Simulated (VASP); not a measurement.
Calculation: r2SCAN meta-GGA with D3 dispersion (Becke-Johnson damping), VASP's PBE PAW potentials (set 64) (plane waves; VASP 6.6.1).

The input files of a VASP run:

POSCAR:
```
Hf
1
    5.4157630000     0.0000000000     0.0000000000
    0.0000000000    10.0604760000     0.0000000000
    0.0000000000     0.0000000000    18.7733000000
Hf
16
Direct
  0.7500000000   0.0000000000   0.3728700000
  0.7500000000   0.5000000000   0.3728700000
  0.0833330000   0.7500000000   0.3728700000
  0.4166670000   0.2500000000   0.3728700000
  0.2500000000   0.0000000000   0.4576230000
  0.2500000000   0.5000000000   0.4576230000
  0.5833330000   0.7500000000   0.4576230000
  0.9166670000   0.2500000000   0.4576230000
  0.7500000000   0.0000000000   0.5423770000
  0.7500000000   0.5000000000   0.5423770000
  0.0833330000   0.7500000000   0.5423770000
  0.4166670000   0.2500000000   0.5423770000
  0.2500000000   0.0000000000   0.6271300000
  0.2500000000   0.5000000000   0.6271300000
  0.5833330000   0.7500000000   0.6271300000
  0.9166670000   0.2500000000   0.6271300000
```

### KPOINTS
```
K-points
0
Gamma
 5 3 1
```

### INCAR
```
! general
SYSTEM =Hf
PREC   =Accurate
ENCUT  =300
LREAL  =Auto
LASPH  =.TRUE.

! electronic loop
EDIFF  =1E-6   ! SCF stop (eV)
NELM   =100   ! most electronic steps
ALGO   =Normal   ! blocked Davidson
LMAXMIX=6   ! l cut-off of mixed one-centre charges
LMIXTAU=.TRUE.

! smearing
ISMEAR =0   ! Gaussian
SIGMA  =0.272

! functional
METAGGA=R2SCAN
IVDW   =12   ! D3, Becke-Johnson

! ions
ISIF   =2   ! forces and stress, cell fixed

! output
LWAVE  =.FALSE.
LCHARG =.FALSE.

! other
LDIPOL =.TRUE.
IDIPOL =3
DIPOL  =0.5 0.5 0.5
```

POTCAR, in this order: Hf_pv (PBE.64 set). Program: vasp_std.

The run wrote:

File stdout:
```
 POSCAR found type information on POSCAR Hf
 POSCAR found :  1 types and      16 ions
 Reading from existing POTCAR
 Reading from existing POTCAR

 -----------------------------------------------------------------------------
|                                                                             |
|               ----> ADVICE to this user running VASP <----                  |
|                                                                             |
|     You enforced a specific xc type in the INCAR file but a different       |
|     type was found in the POTCAR file.                                      |
|     I HOPE YOU KNOW WHAT YOU ARE DOING!                                     |
|                                                                             |
 -----------------------------------------------------------------------------

 -----------------------------------------------------------------------------
|                                                                             |
|     EEEEEEE  RRRRRR   RRRRRR   OOOOOOO  RRRRRR      ###     ###     ###     |
|     E        R     R  R     R  O     O  R     R     ###     ###     ###     |
|     E        R     R  R     R  O     O  R     R     ###     ###     ###     |
|     EEEEE    RRRRRR   RRRRRR   O     O  RRRRRR       #       #       #      |
|     E        R   R    R   R    O     O  R   R                               |
|     E        R    R   R    R   O     O  R    R      ###     ###     ###     |
|     EEEEEEE  R     R  R     R  OOOOOOO  R     R     ###     ###     ###     |
|                                                                             |
|     Unsupported xc functional, please specify VDW_S6, VDW_S8, VDW_A1        |
|     and VDW_A2 in the INCAR file.                                           |
|                                                                             |
|       ---->  I REFUSE TO CONTINUE WITH THIS SICK JOB ... BYE!!! <----       |
|                                                                             |
 -----------------------------------------------------------------------------
```

VASP stops with an error: Unsupported xc functional, please specify VDW_S6, VDW_S8, VDW_A1 and VDW_A2 in the INCAR file. ----> I REFUSE TO CONTINUE WITH THIS SICK JOB ... BYE!!! <----

The run stops before the first electronic step, so it gives no energy, forces or stress.

The cell is a sheet with vacuum, built from a generated structure.
